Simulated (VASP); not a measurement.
Input:

```
CELL_PARAMETERS angstrom
      4.50562     0.00000     0.00000
      0.00000     3.18595     0.00000
      0.00000     0.00000    24.51014
ATOMIC_POSITIONS crystal
  Ga 0.97291 0.00000 0.65976
  Ga 0.50443 0.50000 0.59853
  Ga 0.99770 0.00000 0.53234
  Ga 0.49770 0.50000 0.46766
  Ga 0.00443 0.00000 0.40147
  Ga 0.47291 0.50000 0.34024
  N  0.25692 0.00000 0.59840
  N  0.76746 0.50000 0.66395
  N  0.25057 0.00000 0.46821
  N  0.75057 0.50000 0.53179
  N  0.26746 0.00000 0.33605
  N  0.75692 0.50000 0.40160
```

All values below come from r2SCAN meta-GGA, VASP's PBE PAW potentials (set 64) (plane waves; VASP). Run with PREC = Normal, EDIFF = 1E-5, 450 eV cut-off, 5×6×1 Γ-centred mesh, Gaussian smearing of 0.050 eV, potentials Ga_d N.

**Question.** The ions are relaxed. Give the cell that the relaxation ends in.

**Answer.** 
```
CELL_PARAMETERS angstrom
      4.50562     0.00000     0.00000
      0.00000     3.18595     0.00000
      0.00000     0.00000    24.51014
ATOMIC_POSITIONS crystal
  Ga 0.95939 0.00000 0.65412
  Ga 0.50602 0.50000 0.59959
  Ga 0.00789 0.00000 0.53170
  Ga 0.50789 0.50000 0.46830
  Ga 0.00602 0.00000 0.40041
  Ga 0.45939 0.50000 0.34588
  N  0.26028 0.00000 0.59796
  N  0.75913 0.50000 0.66363
  N  0.25728 0.00000 0.46717
  N  0.75728 0.50000 0.53283
  N  0.25913 0.00000 0.33637
  N  0.76028 0.50000 0.40204
```

**Question.** How much energy does the relaxation gain?

**Answer.** The energy (σ→0) changes by -16.4 meV/atom, in 16 ionic steps.

The cell is a thin slab with vacuum, built from GaN (zinc blende, a metastable form; wurtzite is the usual one): (110) face.
